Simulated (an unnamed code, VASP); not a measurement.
## Two plane-wave programs on NaNiS2O8

```
Ni S Na O
1.0
     4.03336    2.59503    0.00000
     4.03336   -2.59503    0.00000
     0.23419    0.00000   -7.17275
Ni S Na O
1 2 1 8
Direct
  0.00000 0.00000 0.00000
  0.36190 0.36190 0.77840
  0.63810 0.63810 0.22160
  0.00000 0.00000 0.50000
  0.24010 0.24010 0.93780
  0.75990 0.75990 0.06220
  0.28860 0.28860 0.59790
  0.71140 0.71140 0.40210
  0.70280 0.23600 0.79740
  0.76400 0.29720 0.20260
  0.29720 0.76400 0.20260
  0.23600 0.70280 0.79740
```

The cell was built by a generator and needn't be a form met in nature.

Alike in both runs: task single point; functional r2SCAN; k mesh 5 × 5 × 3; no spin polarisation.

|  | VASP | unnamed code |
| --- | --- | --- |
| version | VASP 6.6.1 | unnamed code |
| potentials or method | VASP PAW PBE potentials, release 64 (Ni, S, Na_pv, O) | PAW plane waves |
| plane-wave cutoff (eV) | 520 | 500 |
| occupations | fermi-dirac, width 0.1 eV | fermi-dirac |
| valence electrons in the cell | 77 | 87 |

|  | VASP | unnamed code | unnamed code less VASP |
| --- | --- | --- | --- |
| pressure (GPa) | -5.0 | -3.9 | +1.07 |
| largest component of the traceless stress (GPa) | 0.88 | 0.97 | +0.094 |
| rms of the force components (eV/Å) | 0.285 | 0.336 | +0.0509 |

Atom by atom the forces differ by 0.106 eV/Å (rms over components). The two sets of potentials don't hold the same shells in valence.

Caveats: the PAW data sets were made with another functional, which shifts forces and pressure a little (VASP); an odd number of electrons without spin polarisation forces a metal; a magnetic or distorted state may lie lower; the run has no spin polarisation; semilocal functionals often make such compounds metallic where correlation or magnetic order opens a gap, which also shifts bond lengths. Spin polarisation is off, so any magnetic state and its effect on volume and gap are missing.
